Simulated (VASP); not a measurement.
## VPdCl4: single point with PBE

Crystal: VPdCl4.

```xyz
6
Lattice="6.3883 0.0000 0.0000 0.0000 6.3883 0.0000 0.0000 0.0000 4.7665" Properties=species:S:1:pos:R:3 pbc="T T T"
V     3.1941    3.1941    3.2459
Pd    3.1941    3.1941    0.8625
Cl    2.0647    0.0000    3.2486
Cl    4.3235    0.0000    3.2486
Cl    0.0000    2.0647    3.2486
Cl    0.0000    4.3235    3.2486
```

The cell was generated, and may not be a known phase.

```
Program                : VASP 6.6.1
Task                   : single point
Functional             : PBE
Potentials or basis    : VASP PAW PBE potentials, release 64 (V_sv, Pd, Cl)
Cutoff                 : 520 eV
k mesh                 : 3 × 3 × 2
Occupations            : gaussian, width 0.15 eV
Spin                   : collinear spin, ferromagnetic start
Starting moments       : [2.0, 0.0, 0.0, 0.0, 0.0, 0.0] μB
Dipole correction      : no
Further INCAR settings : ALGO = Normal; EDIFF = 1e-06; NBANDS = 38
```

The pressure is -0.7 GPa, the largest force is 0.142 eV/Å and the net moment is 0.57 μB per cell. The site moments are V +0.49; Pd -0.01; Cl -0.01 μB and the valence electrons inside the program's atomic spheres are V 11.27; Pd 9.29; Cl 4.98.

Forces on the atoms (eV/Å):
```
V    0.000  0.000  0.001
Pd   0.000  0.000  0.001
Cl  -0.142  0.000 -0.001
Cl   0.142  0.000 -0.001
Cl   0.000 -0.142 -0.001
Cl   0.000  0.142 -0.001
```

Stress tensor (GPa, compression positive):
```
-0.74  0.00  0.00
 0.00 -0.74  0.00
 0.00  0.00 -0.49
```

Levels at points of the mesh, in eV from the Fermi level:
Spin up:
| k point | band 23 | band 24 | band 25 | band 26 | band 27 | band 28 |
| --- | --- | --- | --- | --- | --- | --- |
| (0.00, 0.00, 0.00) | -1.16 | -0.76 | 0.19 | 0.21 | 0.21 | 0.37 |
| (0.00, 0.00, 0.50) | -0.77 | -0.77 | -0.76 | -0.42 | 0.09 | 0.25 |
Spin down:
| k point | band 23 | band 24 | band 25 | band 26 | band 27 | band 28 |
| --- | --- | --- | --- | --- | --- | --- |
| (0.00, 0.00, 0.00) | -1.02 | -0.77 | 0.01 | 0.17 | 0.17 | 0.20 |
| (0.00, 0.00, 0.50) | -0.76 | -0.09 | -0.08 | 0.13 | 0.20 | 0.20 |

Wall time 2.3 min on 1 thread of Intel(R) Xeon(R) 6975P-C (Granite Rapids), with other jobs on the host, peak memory 0.37 GiB.

Caveat: the k points lie up to 0.66 Å⁻¹ apart; a moment this small can come from the mesh or the smearing; semilocal functionals often make such compounds metallic where correlation or magnetic order opens a gap, which also shifts bond lengths. With open d or f shells a metallic result of PBE can be an artefact of self-interaction; +U or a hybrid may open a gap.
